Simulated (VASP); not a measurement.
# Li3Pt (P6/mmm) in VASP: single point with PBE

Aim: the single point of Li3Pt with PBE.

All numbers are computed with VASP 6.6.1; they aren't measurements. Logs are shortened: lines on timing, memory, paths and dates and some standing lists are left out, and cuts for length are marked.

**1. The cell of the first run**

The structure is hexagonal, space group P6/mmm (No. 191). The conventional cell has a = 3.832 Å, b = 3.832 Å, c = 4.044 Å, α = 90.00°, β = 90.00°, γ = 120.00°. Li (site symmetry 6/mmm) has 2 Pt at 2.02 Å within 2.7 Å. Within 3.0 Å of Li (site symmetry -6m2) lie 3 Pt at 2.21 Å and 9 Li at 2.21 to 3.00 Å. Pt (site symmetry 6/mmm) has 8 Li at 2.02 to 2.21 Å within 2.7 Å.

The cell was generated, and may not be a known phase.

**2. Single point, PBE**

Input file INCAR:

```
  PREC = Accurate
  ENCUT = 750
  EDIFF = 1E-6
  ISMEAR = 0
  SIGMA = 0.1
  LREAL = False
  LASPH = True
  NELM = 120
  ALGO = Normal
  ISIF = 2
  LWAVE = False
  LCHARG = True
  GGA = PE
  LELF = True
  LVHAR = True
  NBANDS = 18
  GGA_COMPAT = False
```

Input file KPOINTS:

```
Automatic mesh
0
Gamma
  6 6 4
```

Input file POSCAR:

```
Li3Pt
1.0
    3.8320805100      0.0000000000      0.0000000000
   -1.9160402500      3.3186790700      0.0000000000
    0.0000000000      0.0000000000      4.0443630100
Li Pt
3 1
Direct
    0.0000000000      0.0000000000      0.5000000000
    0.3333333300      0.6666666700      0.0000000000
    0.6666666700      0.3333333300      0.0000000000
    0.0000000000      0.0000000000      0.0000000000
```

Potentials or basis: VASP PAW PBE potentials, release 64 (Li_sv, Pt).

Launch:

```console
cat potpaw_PBE.64/Li_sv/POTCAR potpaw_PBE.64/Pt/POTCAR > POTCAR
mpirun -np 1 vasp_std > vasp.out
```

OUTCAR:

```text
PREC = Accurate
   ENCUT = 750
   EDIFF = 1E-6
   ISMEAR = 0
   LREAL = False
   LASPH = True
   NELM = 120
   ISIF = 2
   GGA = PE

 ion  position               nearest neighbor table
   1  0.000  0.000  0.500-   4 2.02   4 2.02
   2  0.333  0.667  0.000-   4 2.21   3 2.21   3 2.21   4 2.21   4 2.21   3 2.21
   3  0.667  0.333  0.000-   4 2.21   2 2.21   2 2.21   4 2.21   4 2.21   2 2.21
   4  0.000  0.000  0.000-   1 2.02   1 2.02   3 2.21   2 2.21   2 2.21   3 2.21   3 2.21   2 2.21

  LATTYP: Found a hexagonal cell.
 ALAT       =     3.8320805100
 C/A-ratio  =     1.0553961482

  Lattice vectors:

 A1 = (   3.8320805100,   0.0000000000,   0.0000000000)
 A2 = (  -1.9160402500,   3.3186790700,   0.0000000000)
 A3 = (   0.0000000000,   0.0000000000,   4.0443630100)

Analysis of symmetry for initial positions (statically):
=====================================================================
 Subroutine PRICEL returns:
 Original cell was already a primitive cell.

 Routine SETGRP: Setting up the symmetry group for a
 hexagonal supercell.

 Subroutine GETGRP returns: Found 24 space group operations
 (whereof 24 operations were pure point group operations)
 out of a pool of 24 trial point group operations.

The static configuration has the point symmetry D_6h.

Analysis of symmetry for dynamics (positions and initial velocities):
=====================================================================
 Subroutine PRICEL returns:
 Original cell was already a primitive cell.

 Routine SETGRP: Setting up the symmetry group for a
 hexagonal supercell.

 Subroutine GETGRP returns: Found 24 space group operations
 (whereof 24 operations were pure point group operations)
 out of a pool of 24 trial point group operations.

The dynamic configuration has the point symmetry D_6h.

 Subroutine INISYM returns: Found 24 space group operations
 (whereof 24 operations are pure point group operations),
 and found     1 'primitive' translations

----------------------------------------------------------------------------------------

                                     Primitive cell

  volume of cell :      51.4340

  direct lattice vectors                    reciprocal lattice vectors
     3.832080510  0.000000000  0.000000000     0.260954851  0.150662353  0.000000000
    -1.916040250  3.318679070  0.000000000     0.000000000  0.301324707  0.000000000
     0.000000000  0.000000000  4.044363010     0.000000000  0.000000000  0.247257726

  length of vectors
     3.832080510  3.832080507  4.044363010     0.301324707  0.301324707  0.247257726

  position of ions in fractional coordinates (direct lattice)
     0.000000000  0.000000000  0.500000000
     0.333333330  0.666666670  0.000000000
     0.666666670  0.333333330  0.000000000
     0.000000000  0.000000000  0.000000000

  ion indices of the primitive-cell ions
   primitive index   ion index
                 1           1
                 2           2
                 3           3
                 4           4

----------------------------------------------------------------------------------------

 KPOINTS: Automatic mesh

Automatic generation of k-mesh.
 Grid dimensions read from file:
 generate k-points for:    6    6    4

 Generating k-lattice:

  Cartesian coordinates                     Fractional coordinates (reciprocal lattice)
     0.043492475  0.025110392  0.000000000     0.166666667  0.000000000  0.000000000
     0.000000000  0.050220785  0.000000000     0.000000000  0.166666667  0.000000000
     0.000000000  0.000000000  0.061814431     0.000000000  0.000000000  0.250000000

  Length of vectors
     0.050220785  0.050220785  0.061814431

  Shift w.r.t. Gamma in fractional coordinates (k-lattice)
     0.000000000  0.000000000  0.000000000

 Subroutine IBZKPT returns following result:
 ===========================================

 Found     21 irreducible k-points:

 Following reciprocal coordinates:
            Coordinates               Weight
  0.000000  0.000000  0.000000      1.000000
  0.166667  0.000000  0.000000      6.000000
  0.333333  0.000000  0.000000      6.000000
  0.500000  0.000000  0.000000      3.000000
  0.166667  0.166667  0.000000      6.000000
  0.333333  0.166667  0.000000     12.000000
[... 13 lines left out ...]
  0.333333  0.166667  0.500000     12.000000
  0.333333  0.333333  0.500000      2.000000
   k-points           NKPTS =     21   k-points in BZ     NKDIM =     21   number of bands    NBANDS=     18
   number of dos      NEDOS =    301   number of ions     NIONS =      4
   total plane-waves  NPLWV =  46656
   dimension x,y,z NGX =    36 NGY =   36 NGZ =   36
   dimension x,y,z NGXF=    72 NGYF=   72 NGZF=   72
   ions per type =               3   1
   NGX,Y,Z   is equivalent  to a cutoff of  15.62, 15.62, 14.80 a.u.
   NGXF,Y,Z  is equivalent  to a cutoff of  31.24, 31.24, 29.60 a.u.
 SYSTEM =  unknown system
   PREC   = accura    normal or accurate (medium, high low for compatibility)
   ISTART =      0    job   : 0-new  1-cont  2-samecut
   ICHARG =      2    charge: 1-file 2-atom 10-const
   ISPIN  =      1    spin polarized calculation?
   LNONCOLLINEAR =      F non collinear calculations
   LSORBIT =      F    spin-orbit coupling
   LASPH  =      T    aspherical Exc in radial PAW
   ENCUT  =  750.0 eV  55.12 Ry    7.42 a.u.   8.56  8.56  9.03*2*pi/ulx,y,z
   NELM   =    120;   NELMIN=  2; NELMDL= -5     # of ELM steps
   EDIFF  = 0.1E-05   stopping-criterion for ELM
   LREAL  =      F    real-space projection
   EDIFFG = 0.1E-04   stopping-criterion for IOM
   NSW    =      0    number of steps for IOM
   IBRION =     -1    ionic relax: 0-MD 1-quasi-New 2-CG
   NFREE  =      0    steps in history (QN), initial steepest desc. (CG)
   ISIF   =      2    stress and relaxation
   ISYM   =      2    0-nonsym 1-usesym 2-fastsym
   POTIM  = 0.5000    time-step for ionic-motion
   TEBEG  =    0.0;   TEEND  =   0.0 temperature during run
   PSTRESS=    0.0 pullay stress
   NELECT =      19.0000    total number of electrons
   NUPDOWN=      -1.0000    fix difference up-down
   EMIN   =  10.00;   EMAX   =-10.00  energy-range for DOS
   EFERMI =   0.00;   METHOD = LEGACY
   ISMEAR =     0;   SIGMA  =   0.10  broadening in eV -4-tet -1-fermi 0-gaus
   EFERMI_NEDOS =   21; number of points for ismear=-14 and -15
   IALGO  =     38    algorithm
   IMIX   =      4    mixing-type and parameters
     AMIX     =   0.40;   BMIX     =  1.00
     AMIX_MAG =   1.60;   BMIX_MAG =  1.00
  volume/ion in A,a.u.               =      12.86        86.77
  Fermi-wavevector in a.u.,A,eV,Ry     =   1.174652  2.219771 18.773430  1.379808
  Thomas-Fermi vector in A             =   2.311046
   LORBIT       =      0    0 simple, 1 ext, 2 COOP (PROOUT), +10 PAW based schemes
   GGA     = PE    functional components
   LHFCALC =     F    Hartree Fock is set to
   AEXX    =    0.0000 exact exchange contribution
   IVDW    =     0    specifies the selected vdW correction
   LEPSILON=     F    determine dielectric tensor
   LRPA    =     F    only Hartree local field effects (RPA)
 non-spin polarized calculation
 Gauss-broadening in eV      SIGMA  =   0.10
  energy-cutoff  :      750.00
  volume of cell :       51.43
 maximum number of plane-waves:      2418
 NGX is ok and might be reduce to    36
   NGX = 17   NGY = 17   NGZ = 19

 number of electron      18.9999999 magnetization

 Free energy of the ion-electron system (eV)
  ---------------------------------------------------
  ext. energy  EPLUGINS =         0.00000000
  ---------------------------------------------------
  free energy    TOTEN  =       -10.06921830 eV

  energy without entropy =      -10.06214691  energy(sigma->0) =      -10.06568260

 E-fermi :   4.6430     XC(G=0):  -9.5468

 val. band max:        4.5789472678   @ k =   0.3333   0.1667   0.2500
 cond. band min:       4.7613124447   @ k =   0.3333   0.0000   0.5000
 fundamental gap:      0.1823651769
 Fermi energy:         4.6430030567

 k-point     1 :       0.0000    0.0000    0.0000
  band No.  band energies     occupation
      1     -41.1783      2.00000
      2     -41.1303      2.00000
      3     -40.9231      2.00000
      4      -0.8849      2.00000
      5       0.2914      2.00000
      6       0.2914      2.00000
[... 10 lines left out ...]
     17      16.3990      0.00000
     18      17.3788      0.00000

 k-point     2 :       0.1667    0.0000    0.0000
  band No.  band energies     occupation
      1     -41.1622      2.00000
      2     -41.1286      2.00000
      3     -40.9382      2.00000
      4      -0.6373      2.00000
      5       0.4729      2.00000
      6       0.5641      2.00000
[... 10 lines left out ...]
     17      15.6101      0.00000
     18      16.0063      0.00000

 k-point     3 :       0.3333    0.0000    0.0000
  band No.  band energies     occupation
      1     -41.1388      2.00000
      2     -41.1084      2.00000
      3     -40.9764      2.00000
      4      -0.1208      2.00000
      5       1.0966      2.00000
      6       1.2277      2.00000
[... 10 lines left out ...]
     17      14.9839      0.00000
     18      16.2228      0.00000

 k-point     4 :       0.5000    0.0000    0.0000
  band No.  band energies     occupation
      1     -41.1358      2.00000
      2     -41.0771      2.00000
      3     -41.0078      2.00000
      4       0.1077      2.00000
      5       1.0711      2.00000
      6       1.6899      2.00000
[... 10 lines left out ...]
     17      14.5084      0.00000
     18      16.9166      0.00000

 k-point     5 :       0.1667    0.1667    0.0000
  band No.  band energies     occupation
      1     -41.1422      2.00000
      2     -41.1178      2.00000
      3     -40.9650      2.00000
      4      -0.2047      2.00000
      5       0.7520      2.00000
      6       1.1153      2.00000
[... 10 lines left out ...]
     17      14.9663      0.00000
     18      15.3478      0.00000

 k-point     6 :       0.3333    0.1667    0.0000
  band No.  band energies     occupation
      1     -41.1361      2.00000
      2     -41.0794      2.00000
      3     -41.0053      2.00000
      4       0.3148      2.00000
      5       1.1680      2.00000
      6       1.3286      2.00000
[... 10 lines left out ...]
     17      14.8397      0.00000
     18      16.2912      0.00000

 k-point     7 :       0.3333    0.3333    0.0000
  band No.  band energies     occupation
      1     -41.1355      2.00000
      2     -41.0419      2.00000
      3     -41.0419      2.00000
      4       0.9200      2.00000
      5       1.3335      2.00000
      6       1.3335      2.00000
[... 10 lines left out ...]
     17      15.6466      0.00000
     18      16.3377      0.00000

 k-point     8 :       0.0000    0.0000    0.2500
  band No.  band energies     occupation
      1     -41.1745      2.00000
      2     -41.1202      2.00000
      3     -40.9231      2.00000
      4      -0.5300      2.00000
      5       0.3200      2.00000
      6       0.3200      2.00000
[... 10 lines left out ...]
     17      16.4172      0.00000
     18      16.4193      0.00000
[... 166 lines left out ...]
     17      16.5415      0.00000
     18      16.9028      0.00000

 k-point    17 :       0.3333    0.0000    0.5000
  band No.  band energies     occupation
      1     -41.1111      2.00000
      2     -41.1082      2.00000
      3     -40.9763      2.00000
      4       0.3075      2.00000
      5       0.3567      2.00000
      6       1.0713      2.00000
[... 10 lines left out ...]
     17      18.1842      0.00000
     18      19.0679      0.00000

 k-point    18 :       0.5000    0.0000    0.5000
  band No.  band energies     occupation
      1     -41.1080      2.00000
      2     -41.0769      2.00000
      3     -41.0079      2.00000
      4       0.1333      2.00000
      5       0.4087      2.00000
      6       1.0910      2.00000
[... 10 lines left out ...]
     17      18.5837      0.00000
     18      20.0893      0.00000

 k-point    19 :       0.1667    0.1667    0.5000
  band No.  band energies     occupation
      1     -41.1238      2.00000
      2     -41.1083      2.00000
      3     -40.9648      2.00000
      4       0.4457      2.00000
      5       0.4609      2.00000
      6       0.8550      2.00000
[... 10 lines left out ...]
     17      16.9068      0.00000
     18      18.4795      0.00000

 k-point    20 :       0.3333    0.1667    0.5000
  band No.  band energies     occupation
      1     -41.1080      2.00000
      2     -41.0796      2.00000
      3     -41.0052      2.00000
      4       0.2748      2.00000
      5       0.6471      2.00000
      6       1.0717      2.00000
[... 10 lines left out ...]
     17      17.9061      0.00000
     18      19.8259      0.00000

 k-point    21 :       0.3333    0.3333    0.5000
  band No.  band energies     occupation
      1     -41.1079      2.00000
      2     -41.0417      2.00000
      3     -41.0417      2.00000
      4       0.5802      2.00000
      5       0.5802      2.00000
      6       0.9836      2.00000
[... 10 lines left out ...]
     17      17.0600      0.00000
     18      20.2309      0.00000

------------------------ aborting loop because EDIFF is reached ----------------------------------------

  FORCE on cell =-STRESS in cart. coord.  units (eV):
  Direction    XX          YY          ZZ          XY          YZ          ZX
  --------------------------------------------------------------------------------------
  -------------------------------------------------------------------------------------
  Total       11.0594366     11.0594366     12.7075570      0.0000000     -0.0000000      0.0000000
  in kB      344.5034504    344.5034502    395.8426971      0.0000005     -0.0000000      0.0000000
  external PRESSURE =     361.6165326 kB  Pullay stress =       0.0000000 kB

 VOLUME and BASIS-vectors are now :
 -----------------------------------------------------------------------------
  energy-cutoff  :      750.00
  volume of cell :       51.43
      direct lattice vectors                 reciprocal lattice vectors
     3.832080510  0.000000000  0.000000000     0.260954851  0.150662353  0.000000000
    -1.916040250  3.318679070  0.000000000     0.000000000  0.301324707  0.000000000
     0.000000000  0.000000000  4.044363010     0.000000000  0.000000000  0.247257726

 POSITION                                       TOTAL-FORCE (eV/Angst)
 -----------------------------------------------------------------------------------
      0.00000      0.00000      2.02218         0.000000      0.000000      0.000000
     -0.00000      2.21245      0.00000        -0.000000      0.000000      0.000000
      1.91604      1.10623      0.00000         0.000000     -0.000000      0.000000
      0.00000      0.00000      0.00000         0.000000      0.000000      0.000000
 -----------------------------------------------------------------------------------
    total drift:                               -0.000000      0.000000     -0.000000

  FREE ENERGIE OF THE ION-ELECTRON SYSTEM (eV)
  ---------------------------------------------------
  free  energy   TOTEN  =       -10.0692182999 eV

  energy  without entropy=      -10.0621469063  energy(sigma->0) =      -10.06568260
```

It took 22 s on 1 thread of Intel Xeon 8481C, shared host; peak memory 0.22 GiB.

Results:

* Free energy: -10.0692 eV
* Pressure: 36.2 GPa
* Band gap on the k mesh: zero (an odd number of electrons rules out a gap without spin polarisation)

Levels at points of the mesh, in eV from the Fermi level:
```tsv
k point	band 6	band 7	band 8	band 9	band 10	band 11	band 12	band 13
(0.00, 0.00, 0.00)	-4.35	-3.09	-2.76	-2.76	0.95	5.05	5.05	5.80
(0.50, 0.00, 0.00)	-2.95	-2.92	-2.91	-2.54	-1.59	1.35	4.05	6.97
(0.00, 0.00, 0.50)	-4.29	-3.59	-3.12	-3.12	-2.49	7.10	7.10	9.97
(0.50, 0.00, 0.50)	-3.55	-3.34	-2.91	-2.48	0.80	1.32	2.39	3.03
```

Caveat: the k points lie up to 0.39 Å⁻¹ apart, too coarse for converged energies and pressures of a metal; spin-orbit coupling is left out, which moves the levels of the heavy elements.

The gap in the log of VASP goes by the Fermi energy; the results here count the filled bands.